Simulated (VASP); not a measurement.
Calculation: PBEsol GGA, VASP's PBE PAW potentials (set 64) (plane waves; VASP).

The input files of a VASP run:

### KPOINTS
```
Regular mesh
0
G
 8 8 8
```

### POSCAR
```
MgS
1
    0.0000000000     2.7559426538     2.7559426538
    2.7559426538     0.0000000000     2.7559426538
    2.7559426538     2.7559426538     0.0000000000
Mg S
1 1
Direct
  0.0000000000   0.0000000000   0.0000000000
  0.2500000000   0.2500000000   0.2500000000
```

### INCAR
```
# general
SYSTEM =MgS
PREC   =Accurate
ENCUT  =500   # plane-wave cut-off (eV)
LREAL  =.FALSE.   # projection in real space or not
LASPH  =.TRUE.   # aspherical one-centre terms

# electronic loop
EDIFF  =1E-6   # SCF stop (eV)
NELM   =100   # most electronic steps
ALGO   =Normal   # blocked Davidson

# smearing
ISMEAR =0   # Gaussian
SIGMA  =0.05

# functional
GGA    =PS

# ions
IBRION =2   # conjugate gradients
NSW    =40
ISIF   =3
EDIFFG =-0.02   # ionic stop
PSTRESS=50

# output
LWAVE  =.FALSE.
LCHARG =.FALSE.
```

POTCAR, in this order: Mg S (PBE.64 set). Program: vasp_std.

### Question
Predict the energy per atom (σ→0, without the PV term), band gap (on the k-mesh).

### Answer

```
Item                               Value
------------------------  --------------
energy per atom (σ→0)     -4.435 eV/atom
band gap (on the k-mesh)         3.63 eV
```

File OSZICAR:
```
...
DAV:   6    -0.891276350952E+01    0.43710E+00   -0.11775E+00   464   0.523E+00    0.303E+00
DAV:   7    -0.886864781754E+01    0.44116E-01   -0.24866E-01   520   0.253E+00    0.216E+00
DAV:   8    -0.887006671362E+01   -0.14189E-02   -0.10123E-02   528   0.871E-01    0.849E-01
DAV:   9    -0.886974273270E+01    0.32398E-03   -0.76157E-04   640   0.194E-01    0.288E-01
DAV:  10    -0.886983487252E+01   -0.92140E-04   -0.15575E-04   504   0.841E-02    0.223E-02
DAV:  11    -0.886984019488E+01   -0.53224E-05   -0.83032E-06   584   0.185E-02    0.306E-02
DAV:  12    -0.886984008731E+01    0.10757E-06   -0.94570E-07   536   0.608E-03
   1 F= -.75633686E+01 E0= -.75633686E+01  d E =-.756337E+01
```

The structure was generated: MgS was put into the zinc blende type (F-43m), which need not be its known phase. It was relaxed first under an external pressure of 5 GPa. With PSTRESS set, F and E0 in the last line of OSZICAR include the PV term, while the energy per atom in the table doesn't.
